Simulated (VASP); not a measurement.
Level of theory: revTPSS meta-GGA, VASP's PBE PAW potentials (set 64) (plane waves; VASP).

A VASP calculation is set up with these files.

### POSCAR
```
Be
1.0
  1.1314153548  -1.9596687106   0.0000000000
  1.1314153548   1.9596687106   0.0000000000
  0.0000000000   0.0000000000   3.5535229387
Be
2
direct
  0.3333330000   0.6666670000   0.2500000000
  0.6666670000   0.3333330000   0.7500000000
```

INCAR:
```
LMIXTAU = .True.
PREC = Accurate
ENCUT = 520   ! plane-wave cut-off (eV)
LREAL = .False.
NSW = 30   ! most ionic steps
ISIF = 4
METAGGA = RTPSS
IBRION = 2   ! conjugate gradients
EDIFFG = -0.01
LWAVE = .False.
LASPH = .True.   ! aspherical one-centre terms
ALGO = Normal   ! blocked Davidson
EDIFF = 1E-7
ISMEAR = 1   ! Methfessel-Paxton
LCHARG = .False.
SIGMA = 0.1   ! width (eV)
SYSTEM = Be
NELM = 100
```

**KPOINTS**
```
Automatic mesh
0
Gamma
18 18 10
0 0 0
```

POTCAR, in this order: Be (PBE.64 set). Program: vasp_std.

Output of the run:

OUTCAR:
```
 ion  position               nearest neighbor table
   1  0.333  0.667  0.250-   2 2.21   2 2.21   2 2.21   2 2.21   2 2.21   2 2.21
   2  0.667  0.333  0.750-   1 2.21   1 2.21   1 2.21   1 2.21   1 2.21   1 2.21
  LATTYP: Found a hexagonal cell.
 ALAT       =     2.2628305638
 C/A-ratio  =     1.5703884310
 Subroutine PRICEL returns:
 Original cell was already a primitive cell.
 Subroutine GETGRP returns: Found 24 space group operations
The static configuration has the point symmetry D_3d.
 The point group associated with its full space group is D_6h.
The dynamic configuration has the point symmetry D_3d.
 Subroutine INISYM returns: Found 24 space group operations
 Subroutine IBZKPT returns following result:
 Found    222 irreducible k-points:

 Following reciprocal coordinates:
            Coordinates               Weight
  0.000000  0.000000  0.000000      1.000000
  0.055556  0.000000  0.000000      6.000000
  0.111111  0.000000  0.000000      6.000000
  0.166667 -0.000000  0.000000      6.000000
  0.222222 -0.000000  0.000000      6.000000
  0.277778 -0.000000  0.000000      6.000000
  0.333333 -0.000000  0.000000      6.000000
  0.388889 -0.000000  0.000000      6.000000
  0.444444 -0.000000  0.000000      6.000000
  0.500000  0.000000  0.000000      3.000000
  0.055556  0.055556  0.000000      6.000000
  0.111111  0.055556  0.000000     12.000000
  0.166667  0.055556  0.000000     12.000000
  0.222222  0.055556  0.000000     12.000000
  0.277778  0.055556  0.000000     12.000000
  0.333333  0.055556  0.000000     12.000000
  0.388889  0.055556  0.000000     12.000000
  0.444444  0.055556  0.000000     12.000000
  0.111111  0.111111  0.000000      6.000000
  0.166667  0.111111  0.000000     12.000000
  0.222222  0.111111  0.000000     12.000000
  0.277778  0.111111  0.000000     12.000000
...
```

**OSZICAR**
```
       N       E                     dE             d eps       ncg     rms          rms(c)
DAV:   1     0.505910964151E+02    0.50591E+02   -0.47081E+03  3144   0.184E+03
DAV:   2     0.264582968641E+02   -0.24133E+02   -0.23318E+02  5274   0.289E+02
DAV:   3     0.250182555329E+02   -0.14400E+01   -0.14253E+01  5286   0.704E+01
DAV:   4     0.249560657351E+02   -0.62190E-01   -0.61555E-01  5256   0.153E+01
DAV:   5     0.249523979600E+02   -0.36678E-02   -0.35825E-02  5322   0.300E+00    0.253E+00
DAV:   6    -0.821137140109E+01   -0.33164E+02   -0.10515E+02  5256   0.148E+03    0.124E+00
DAV:   7    -0.921754652939E+01   -0.10062E+01   -0.11406E+00  5196   0.258E+01    0.879E-01
DAV:   8    -0.841303395251E+01    0.80451E+00   -0.10390E+00  4416   0.221E+01    0.305E-01
DAV:   9    -0.917025593836E+01   -0.75722E+00   -0.10382E+00  4314   0.244E+01    0.134E-01
DAV:  10    -0.958937275634E+01   -0.41912E+00   -0.35709E+00  2754   0.327E+01    0.117E-01
DAV:  11    -0.959026939697E+01   -0.89664E-03   -0.18983E-03  4788   0.438E-01    0.112E-01
DAV:  12    -0.920584586821E+01    0.38442E+00   -0.33257E+02  2664   0.393E+03    0.473E-02
DAV:  13    -0.920621534651E+01   -0.36948E-03   -0.15001E-02  4962   0.104E+01    0.377E-02
DAV:  14    -0.959075836250E+01   -0.38454E+00   -0.36143E+00  2664   0.329E+01    0.934E-02
DAV:  15    -0.921182651211E+01    0.37893E+00   -0.23291E+02  2664   0.265E+03    0.210E-02
DAV:  16    -0.959018322588E+01   -0.37836E+00   -0.36184E+00  2664   0.327E+01    0.640E-02
DAV:  17    -0.959046239468E+01   -0.27917E-03   -0.23343E-03  3786   0.513E-01    0.607E-02
DAV:  18    -0.959050398601E+01   -0.41591E-04   -0.11180E-06  3264   0.973E-03    0.607E-02
DAV:  19    -0.921181917178E+01    0.37868E+00   -0.24178E+02  2664   0.280E+03    0.216E-02
DAV:  20    -0.959020010301E+01   -0.37838E+00   -0.36108E+00  2664   0.327E+01    0.658E-02
DAV:  21    -0.959056053342E+01   -0.36043E-03   -0.21490E-03  3174   0.489E-01    0.602E-02
DAV:  22    -0.959054235885E+01    0.18175E-04   -0.20624E-06  3756   0.149E-02    0.595E-02
DAV:  23    -0.959055625299E+01   -0.13894E-04   -0.14528E-08  3396   0.176E-03    0.592E-02
DAV:  24    -0.959059083753E+01   -0.34585E-04   -0.13558E-07  3276   0.538E-03    0.577E-02
DAV:  25    -0.959060542867E+01   -0.14591E-04   -0.50452E-08  1716   0.294E-03    0.573E-02
DAV:  26    -0.959060744388E+01   -0.20152E-05   -0.37605E-09  1716   0.112E-03    0.572E-02
DAV:  27    -0.959065607990E+01   -0.48636E-04   -0.18977E-07  2766   0.659E-03    0.554E-02
DAV:  28    -0.959081004002E+01   -0.15396E-03   -0.20194E-06  2712   0.214E-02    0.497E-02
DAV:  29    -0.959097502044E+01   -0.16498E-03   -0.26406E-06  2706   0.247E-02    0.437E-02
DAV:  30    -0.959114582688E+01   -0.17081E-03   -0.34278E-06  2676   0.282E-02    0.372E-02
DAV:  31    -0.959133177748E+01   -0.18595E-03   -0.59832E-06  2700   0.364E-02    0.292E-02
DAV:  32    -0.959149911100E+01   -0.16733E-03   -0.88096E-06  2694   0.442E-02    0.196E-02
DAV:  33    -0.959158848515E+01   -0.89374E-04   -0.66036E-06  2700   0.378E-02    0.112E-02
DAV:  34    -0.959162042586E+01   -0.31941E-04   -0.29441E-06  2694   0.254E-02    0.551E-03
DAV:  35    -0.959162823492E+01   -0.78091E-05   -0.84467E-07  3024   0.136E-02    0.242E-03
DAV:  36    -0.959162969754E+01   -0.14626E-05   -0.17565E-07  3006   0.630E-03    0.100E-03
DAV:  37    -0.959162991269E+01   -0.21515E-06   -0.26090E-08  1386   0.246E-03    0.441E-04
DAV:  38    -0.959162993762E+01   -0.24935E-07   -0.32739E-09  1380   0.938E-04
   1 F= -.95916299E+01 E0= -.95915850E+01  d E =-.959163E+01
       N       E                     dE             d eps       ncg     rms          rms(c)
DAV:   1    -0.959233860064E+01   -0.70869E-03   -0.70861E-03  3390   0.563E-01    0.321E-02
DAV:   2    -0.959232509212E+01    0.13509E-04   -0.34664E-05  3180   0.523E-02    0.190E-02
DAV:   3    -0.959231913287E+01    0.59592E-05   -0.62762E-06  3300   0.204E-02    0.802E-04
DAV:   4    -0.959231890464E+01    0.22823E-06   -0.57765E-07  3312   0.473E-03    0.437E-04
DAV:   5    -0.959231940995E+01   -0.50530E-06   -0.36540E-07  2892   0.402E-03    0.398E-04
DAV:   6    -0.959231937269E+01    0.37260E-07   -0.70163E-08  1842   0.192E-03
   2 F= -.95923194E+01 E0= -.95922658E+01  d E =-.689435E-03
```

File OUTCAR:
```
------------------------ aborting loop because EDIFF is reached ----------------------------------------
  FORCE on cell =-STRESS in cart. coord.  units (eV):
  Direction    XX          YY          ZZ          XY          YZ          ZX
  --------------------------------------------------------------------------------------
  Total       -0.0136763     -0.0136763      0.0063816      0.0000000      0.0000000      0.0000000
  in kB       -1.3905509     -1.3905506      0.6488556      0.0000000      0.0000000      0.0000000
  external PRESSURE =      -0.7107486 kB  Pullay stress =       0.0000000 kB
  volume of cell :       15.76
      direct lattice vectors                 reciprocal lattice vectors
     1.128861623 -1.955245519  0.000000000     0.442924084 -0.255722361 -0.000000000
     1.128861623  1.955245519  0.000000000     0.442924084  0.255722361 -0.000000000
     0.000000000 -0.000000000  3.569618811     0.000000000  0.000000000  0.280141957
 POSITION                                       TOTAL-FORCE (eV/Angst)
 -----------------------------------------------------------------------------------
      1.12886      0.65175      0.89240        -0.000000      0.000000      0.000000
      1.12886     -0.65175      2.67721         0.000000     -0.000000      0.000000
 -----------------------------------------------------------------------------------
    total drift:                               -0.000000     -0.000003      0.000005
  FREE ENERGIE OF THE ION-ELECTRON SYSTEM (eV)
  ---------------------------------------------------
  free  energy   TOTEN  =        -9.5923193727 eV

  energy  without entropy=       -9.5921587013  energy(sigma->0) =       -9.59226582

 reached required accuracy - stopping structural energy minimisation
```
(Selected blocks of OUTCAR.)

CONTCAR:
```
Be
   1.00000000000000
     1.1288616234853612   -1.9552455193534688    0.0000000000000000
     1.1288616234853612    1.9552455193534688    0.0000000000000000
     0.0000000000000000   -0.0000000000000000    3.5696188114954603
  Be
     2
Direct
     0.3333330000000032    0.6666669999999968    0.2500000000000000
     0.6666669999999968    0.3333330000000032    0.7500000000000000
```

### OUTCAR
```
 val. band max:        7.1157496209   @ k =   0.2778   0.2778   0.1000

 cond. band min:       7.2754104638   @ k =   0.3333   0.2778   0.2000


 Fermi energy:         7.2615223055

 k-point     1 :       0.0000    0.0000    0.0000
  band No.  band energies     occupation
      1      -4.4232      2.00000
      2       2.5757      2.00000
      3       8.0435     -0.00000
      4      23.4228      0.00000
      5      23.4229      0.00000
      6      26.2301      0.00000

 k-point     2 :       0.0556    0.0000    0.0000
  band No.  band energies     occupation
      1      -4.3328      2.00000
      2       2.6931      2.00000
      3       8.0734     -0.00000
      4      22.6383      0.00000
      5      22.8366      0.00000
      6      26.2402      0.00000

 k-point     3 :       0.1111    0.0000    0.0000
  band No.  band energies     occupation
      1      -4.0616      2.00000
      2       3.0449      2.00000
      3       8.1576     -0.00000
      4      20.7569      0.00000
      5      21.6833      0.00000
      6      26.1791      0.00000

 k-point     4 :       0.1667   -0.0000    0.0000
  band No.  band energies     occupation
      1      -3.6094      2.00000
      2       3.6300      2.00000
      3       8.2720     -0.00000
      4      18.4719      0.00000
      5      20.4734      0.00000
      6      25.8521      0.00000

 k-point     5 :       0.2222   -0.0000    0.0000
  band No.  band energies     occupation
      1      -2.9763      2.00000
      2       4.4463      2.00000
      3       8.3475     -0.00000
      4      16.2337      0.00000
      5      19.3670      0.00000
      6      24.3544      0.00000

 k-point     6 :       0.2778   -0.0000    0.0000
  band No.  band energies     occupation
      1      -2.1637      2.00000
      2       5.4895      2.00000
      3       8.2052     -0.00000
      4      14.4020      0.00000
      5      18.4248      0.00000
      6      21.9268      0.00000
...
```

The compound is Be in the hcp structure. This run relaxes the cell's shape and the atoms at fixed volume, so the volume is an input and not a result. Be is a metal: the band edges printed above are levels of the k-mesh near the Fermi energy and don't mark a gap. Symmetry was kept, so distortions that lower it aren't found.
